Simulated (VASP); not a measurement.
## Sr4CdS4 (a cell with a defect): single point with PBE

The system is Sr4CdS4 (a cell with a defect).

```
Sr Cd S
1.0
     4.48317    0.01132   -0.00005
     2.22006   -8.51805   -0.02496
     0.00009   -0.02238   -7.63847
Sr Cd S
4 1 4
Direct
  0.18961 0.41303 0.27279
  0.76841 0.58274 0.87942
  0.54456 0.07336 0.88986
  0.58283 0.93335 0.30642
  0.06126 0.81103 0.58530
  0.24149 0.80792 0.04320
  0.96686 0.12119 0.29803
  0.34470 0.37853 0.88032
  0.71513 0.59505 0.48428
```

The cell was built by a generator and needn't be a form met in nature.

```
Program             : VASP 6.6.1
Task                : single point
Functional          : PBE
Potentials or basis : VASP PAW PBE potentials, release 64 (Sr_sv, Cd, S)
Cutoff              : 520 eV
k mesh              : 3 × 2 × 2
Occupations         : methfessel-paxton, width 0.15 eV
Spin                : no spin polarisation
```

The pressure is 0.7 GPa and the largest force is 1.900 eV/Å. The band gap on the k mesh is 1.42 eV, indirect (least direct gap 1.57 eV).

Forces in eV/Å, atoms in the order of the input:
```
Sr   0.774  0.313 -0.660
Sr  -0.638 -0.490  0.832
Sr   0.290  1.354  0.172
Sr  -0.895  1.235 -0.280
Cd   0.641  0.112 -0.726
S   -0.310  0.125  0.573
S    0.412 -1.822  0.348
S    0.176 -0.513 -0.531
S   -0.449 -0.314  0.273
```

Stress tensor (GPa, compression positive):
```
-1.78  1.12 -0.69
 1.12  2.34 -1.30
-0.69 -1.30  1.40
```

Levels at points of the mesh, in eV from the valence-band top:
| k point | band 34 | band 35 | band 36 | band 37 | band 38 | band 39 | band 40 | band 41 | band 42 | band 43 |
| --- | --- | --- | --- | --- | --- | --- | --- | --- | --- | --- |
| (0.00, 0.00, 0.00) | -1.49 | -1.43 | -1.40 | -0.74 | -0.50 | 1.49 | 1.97 | 2.22 | 2.55 | 2.84 |
| (0.00, 0.50, 0.00) | -1.56 | -1.44 | -1.37 | -0.79 | -0.19 | 1.42 | 1.77 | 2.09 | 2.58 | 2.82 |
| (0.00, 0.00, 0.50) | -1.53 | -1.47 | -1.25 | -0.85 | -0.05 | 1.68 | 2.18 | 2.45 | 2.66 | 2.73 |
| (0.00, 0.50, 0.50) | -1.52 | -1.45 | -1.27 | -0.67 | -0.11 | 1.78 | 2.08 | 2.28 | 2.51 | 2.74 |

Wall time 4.9 min on 1 thread of Intel(R) Xeon(R) Platinum 8259CL CPU @ 2.50GHz (Skylake/Cascade Lake) (shared host), peak memory 0.43 GiB.

Caveat: the k mesh is coarse (spacing up to 0.48 Å⁻¹), so the values aren't converged. PBE gaps usually lie below the measured ones, often by a third to a half.
